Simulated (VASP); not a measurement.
# LiTlTe$_{2}$ (strained I-III-VI2 ordering on zincblende lattice): a PBE single-point calculation in VASP

INCAR

```
LCHARG = .FALSE.
LASPH = .TRUE.
NSW = 0
NELM = 120
ENCUT = 520
EDIFF = 1E-7
GGA = PE
SIGMA = 0.02
LWAVE = .FALSE.
ISIF = 2
ISMEAR = -1
PREC = Accurate
IBRION = -1
NBANDS = 22
LREAL = .FALSE.
```

KPOINTS

```
KPOINTS created by Atomic Simulation Environment
0
Gamma
6 6 6
0 0 0
```

KPOINTS_OPT

```
special points
9
Reciprocal
0.0000000000 0.0000000000 0.0000000000 1
-0.5000000000 -0.5000000000 -0.5000000000 1
-0.5000000000 -0.1880970784 -0.8119029216 1
-0.1880970784 0.1880970784 -0.5000000000 1
0.0000000000 0.0000000000 -0.5000000000 1
0.0000000000 0.3440485392 -0.3440485392 1
-0.3440485392 0.0000000000 -0.6559514608 1
-0.5000000000 0.0000000000 -0.5000000000 1
-0.1129560000 -0.1129560000 -0.1129560000 1
```

POSCAR

```
Li Tl Te
 1.0000000000000000
     2.3169548025873214    1.3376944790829179    7.4053039711136561
    -2.3169548025873214    1.3376944790829179    7.4053039711136561
     0.0000000000000000   -2.6753889578390422    7.4053039711726880
 Li  Tl  Te
   1   1   2
Cartesian
  2.3169548025873210  1.3376944790870513  7.6862708073035897
 -0.0000000000000001  0.0000000001600387 10.8796792106047135
 -0.0000000000000000  0.0000000001194424  8.1198720337227908
  0.0000000000000001  0.0000000002882750 19.5973277679325584
```

VASP ran with the recommended PBE PAW datasets (28 valence electrons in the cell).

Command

```
mpirun -np 1 vasp_std
```

OSZICAR

```
N       E                     dE             d eps       ncg     rms          rms(c)
DAV:   1     0.133907115319E+03    0.13391E+03   -0.11339E+04  1408   0.109E+03
DAV:   2    -0.330668934780E+01   -0.13721E+03   -0.13315E+03  1720   0.214E+02
DAV:   3    -0.119811934694E+02   -0.86745E+01   -0.86120E+01  2268   0.444E+01
DAV:   4    -0.125890368648E+02   -0.60784E+00   -0.60428E+00  2056   0.985E+00
DAV:   5    -0.126046095105E+02   -0.15573E-01   -0.15572E-01  1988   0.147E+00    0.642E+00
DAV:   6    -0.121540848905E+02    0.45052E+00   -0.80303E-01  1678   0.650E+00    0.458E+00
DAV:   7    -0.120593197638E+02    0.94765E-01   -0.72603E-01  1794   0.494E+00    0.152E+00
DAV:   8    -0.120573890411E+02    0.19307E-02   -0.13027E-01  1582   0.215E+00    0.704E-01
DAV:   9    -0.120579272721E+02   -0.53823E-03   -0.83671E-03  1916   0.457E-01    0.465E-01
DAV:  10    -0.120583341346E+02   -0.40686E-03   -0.10745E-03  1808   0.186E-01    0.214E-01
DAV:  11    -0.120586336854E+02   -0.29955E-03   -0.83984E-04  1612   0.147E-01    0.731E-02
DAV:  12    -0.120586219823E+02    0.11703E-04   -0.62349E-05  1808   0.394E-02    0.242E-02
DAV:  13    -0.120586566382E+02   -0.34656E-04   -0.42704E-05  1582   0.308E-02    0.959E-03
DAV:  14    -0.120586625433E+02   -0.59051E-05   -0.85975E-06  1650   0.126E-02    0.110E-02
DAV:  15    -0.120586628986E+02   -0.35528E-06   -0.63584E-07  1796   0.352E-03    0.482E-03
DAV:  16    -0.120586632200E+02   -0.32139E-06   -0.42430E-07  1394   0.288E-03    0.981E-04
DAV:  17    -0.120586632514E+02   -0.31401E-07   -0.43297E-08  1434   0.105E-03
   1 F= -.12058663E+02 E0= -.12058448E+02  d E =-.429609E-03
       N       E                     dE             ncg
DAV:   1     0.118045328889E+04   -0.53257E+04      396
DAV:   2    -0.435399871726E+02   -0.12240E+04      482
DAV:   3    -0.118769709243E+03   -0.75230E+02      636
DAV:   4    -0.123695583446E+03   -0.49259E+01      622
DAV:   5    -0.123803240683E+03   -0.10766E+00      558
DAV:   6    -0.123805008445E+03   -0.17678E-02      524
DAV:   7    -0.123805064125E+03   -0.55680E-04      566
DAV:   8    -0.123805065036E+03   -0.91150E-06      498
DAV:   9    -0.123805065055E+03   -0.19386E-07      356
```

From OUTCAR

```
k-points           NKPTS =     32   k-points in BZ     NKDIM =     32   number of bands    NBANDS=     22

   NELECT =      28.0000    total number of electrons

   dimension x,y,z NGX =    60 NGY =   60 NGZ =   60
   dimension x,y,z NGXF=   120 NGYF=  120 NGZF=  120

  energy-cutoff  :      520.00
  volume of cell :      137.71
      direct lattice vectors                 reciprocal lattice vectors
     2.316954803  1.337694479  7.405303971     0.215800498  0.124592476  0.045012782
    -2.316954803  1.337694479  7.405303971    -0.215800498  0.124592476  0.045012782
     0.000000000 -2.675388958  7.405303971     0.000000000 -0.249184951  0.045012782

 k-points in reciprocal lattice and weights: KPOINTS created by Atomic Simulation Env
   0.00000000  0.00000000  0.00000000       0.005
   0.16666667  0.00000000 -0.00000000       0.028
   0.33333333 -0.00000000 -0.00000000       0.028
   0.50000000 -0.00000000 -0.00000000       0.014
   0.16666667  0.16666667 -0.00000000       0.028
   0.33333333  0.16666667  0.00000000       0.056
   0.50000000  0.16666667 -0.00000000       0.056
  -0.33333333  0.16666667  0.00000000       0.056
   ...

 E-fermi :   2.8899

 k-point     1 :       0.0000    0.0000    0.0000
  band No.  band energies     occupation
      1     -42.2483      2.00000
      2      -8.7540      2.00000
      3      -8.4570      2.00000
      4      -8.4570      2.00000
      5      -8.4040      2.00000
      6      -8.3597      2.00000
      7      -8.3597      2.00000
      8      -6.6950      2.00000
      9      -2.5279      2.00000
     10       1.8119      2.00000
     11       1.8119      2.00000
     12       2.2619      2.00000
     13       2.5844      2.00000
     14       2.8811      1.21617
     15       2.8811      1.21617
     16       6.5837      0.00000
     17       6.5837      0.00000
     18       6.6606      0.00000
     19       7.6850      0.00000
     20       8.6594      0.00000
     21       8.6594      0.00000
     22       9.5140      0.00000

 k-point     2 :       0.1667    0.0000   -0.0000
  band No.  band energies     occupation
      1     -42.2483      2.00000
      2      -8.7692      2.00000
      3      -8.6538      2.00000
      4      -8.4490      2.00000
      5      -8.3660      2.00000
      6      -8.3560      2.00000
      7      -8.0284      2.00000
      8      -6.6655      2.00000
      9      -2.5578      2.00000
     10       0.6586      2.00000
     11       1.6087      2.00000
     12       2.0854      2.00000
     13       2.2913      2.00000
     14       2.6408      1.99999
     15       3.5908      0.00000
     16       6.2048      0.00000
     17       7.0419      0.00000
     18       7.3438      0.00000
     19       7.8797      0.00000
     20       8.7978      0.00000
     21       9.2218      0.00000
     22      10.2623      0.00000

 k-point     3 :       0.3333   -0.0000   -0.0000
  band No.  band energies     occupation
      1     -42.2482      2.00000
      2      -8.8519      2.00000
      3      -8.6890      2.00000
      4      -8.4375      2.00000
      5      -8.3750      2.00000
      6      -8.3438      2.00000
      7      -7.4974      2.00000
      8      -6.6436      2.00000
      9      -2.8449      2.00000
     10       0.0648      2.00000
     11       1.2517      2.00000
     12       1.2739      2.00000
     13       1.5017      2.00000
     14       2.2642      2.00000
     15       4.2424      0.00000
     16       6.2391      0.00000
     17       7.5516      0.00000
     18       7.7851      0.00000
     19       8.1104      0.00000
     20       9.3940      0.00000
     21       9.9004      0.00000
     22      10.1615      0.00000

 k-point     4 :       0.5000   -0.0000   -0.0000
  band No.  band energies     occupation
      1     -42.2482      2.00000
      2      -8.8913      2.00000
      3      -8.6851      2.00000
      4      -8.4340      2.00000
      5      -8.3795      2.00000
      6      -8.3352      2.00000
      7      -7.1409      2.00000
      8      -6.7112      2.00000
      9      -3.1233      2.00000
     10       0.2225      2.00000
     11       0.9043      2.00000
     12       0.9438      2.00000
     13       1.0918      2.00000
     14       2.1080      2.00000
     15       4.3837      0.00000
     16       6.3458      0.00000
     17       7.3161      0.00000
     18       8.0631      0.00000
     19       8.2273      0.00000
     20       9.1298      0.00000
     21       9.6166      0.00000
     22      10.6176      0.00000

 k-point     5 :       0.1667    0.1667   -0.0000
  band No.  band energies     occupation
      1     -42.2483      2.00000
      2      -8.7715      2.00000
      3      -8.6510      2.00000
      4      -8.4490      2.00000
      5      -8.3658      2.00000
      6      -8.3560      2.00000
      7      -8.0223      2.00000
      8      -6.6803      2.00000
      9      -2.5375      2.00000
     10       0.6893      2.00000
     11       1.5487      2.00000
     12       1.9301      2.00000
     13       2.4934      2.00000
     14       2.7493      1.99823
     15       3.4044      0.00000
     16       6.4478      0.00000
     17       6.9178      0.00000
     18       7.1264      0.00000
     19       7.9695      0.00000
     20       8.8153      0.00000
     21       9.2795      0.00000
     22       9.8859      0.00000

 k-point     6 :       0.3333    0.1667    0.0000
  band No.  band energies     occupation
      1     -42.2482      2.00000
      2      -8.8299      2.00000
      3      -8.6872      2.00000
      4      -8.4419      2.00000
      5      -8.3685      2.00000
      6      -8.3516      2.00000
      7      -7.6307      2.00000
      8      -6.6557      2.00000
      9      -2.7338      2.00000
     10       0.2620      2.00000
     11       0.9276      2.00000
     12       1.5318      2.00000
     13       1.9295      2.00000
     14       2.3801      2.00000
     15       4.1109      0.00000
     16       6.4138      0.00000
     17       6.9673      0.00000
     18       7.8698      0.00000
     19       8.2266      0.00000
     20       8.9344      0.00000
     21       9.4117      0.00000
     22      10.2164      0.00000

 k-point     7 :       0.5000    0.1667   -0.0000
  band No.  band energies     occupation
      1     -42.2482      2.00000
      2      -8.8865      2.00000
      3      -8.6858      2.00000
      4      -8.4391      2.00000
      5      -8.3710      2.00000
      6      -8.3435      2.00000
      7      -7.1639      2.00000
      8      -6.6838      2.00000
      9      -3.1088      2.00000
     10       0.1637      2.00000
     11       0.5701      2.00000
     12       1.1577      2.00000
     13       1.3220      2.00000
     14       1.9750      2.00000
     15       4.5418      0.00000
     16       6.5098      0.00000
     17       7.0571      0.00000
     18       7.9613      0.00000
     19       8.3991      0.00000
     20       9.4565      0.00000
     21       9.8638      0.00000
     22      10.1421      0.00000

 k-point     8 :      -0.3333    0.1667    0.0000
  band No.  band energies     occupation
      1     -42.2482      2.00000
      2      -8.8856      2.00000
      3      -8.6876      2.00000
      4      -8.4390      2.00000
      5      -8.3710      2.00000
      6      -8.3436      2.00000
      7      -7.1850      2.00000
      8      -6.6528      2.00000
      9      -3.1173      2.00000
     10       0.1130      2.00000
     11       0.6596      2.00000
     12       0.9906      2.00000
     13       1.3206      2.00000
     14       2.1305      2.00000
     15       4.4708      0.00000
     16       6.6871      0.00000
     17       7.1676      0.00000
     18       8.0046      0.00000
     19       8.3900      0.00000
     20       9.2389      0.00000
     21       9.5342      0.00000
     22      10.1268      0.00000

 k-point     9 :      -0.1667    0.1667    0.0000
  band No.  band energies     occupation
      1     -42.2482      2.00000
      2      -8.8267      2.00000
      3      -8.6922      2.00000
      4      -8.4419      2.00000
      5      -8.3684      2.00000
      6      -8.3516      2.00000
      7      -7.6480      2.00000
      8      -6.6198      2.00000
      9      -2.7621      2.00000
     10       0.1877      2.00000
     11       1.0048      2.00000
     12       1.5373      2.00000
     13       1.7933      2.00000
     14       2.5338      2.00000
     15       4.0889      0.00000
     16       6.5239      0.00000
     17       7.1634      0.00000
     18       7.7399      0.00000
     19       8.2332      0.00000
     20       8.7758      0.00000
     21       9.8465      0.00000
     22      10.1577      0.00000

 ...

  Total        0.3681656      0.3681656      0.7798073     -0.0000000      0.0000000      0.0000000
  in kB        4.2833659      4.2833659      9.0725470     -0.0000000      0.0000000      0.0000000
  external PRESSURE =       5.8797596 kB  Pullay stress =       0.0000000 kB

 POSITION                                       TOTAL-FORCE (eV/Angst)
 -----------------------------------------------------------------------------------
      0.00000      0.00000      0.28097         0.000000     -0.000000     -0.001419
      0.00000      0.00000     10.87968         0.000000      0.000000      0.065410
      0.00000      0.00000      8.11987         0.000000     -0.000000     -0.222525
      0.00000      0.00000     19.59733         0.000000      0.000000      0.158534
 -----------------------------------------------------------------------------------
    total drift:                                0.000000     -0.000000     -0.000397

  FREE ENERGIE OF THE ION-ELECTRON SYSTEM (eV)
  ---------------------------------------------------
  free  energy   TOTEN  =       -12.0586632514 eV

  energy  without entropy=      -12.0582336420  energy(sigma->0) =      -12.05844845
```

```
gap between bands v and c : -0.02 eV (bands overlap: a metal)
least direct gap          : 0.00 eV
pressure                  : 0.6 GPa
largest force             : 0.22 eV/Å
```

Band v is the last that the valence electrons fill when counted band by band, and c is the next.

The run took about 4.4 min on one core of a shared host (Intel Xeon Platinum 8488C) and held 0.52 GiB at most.
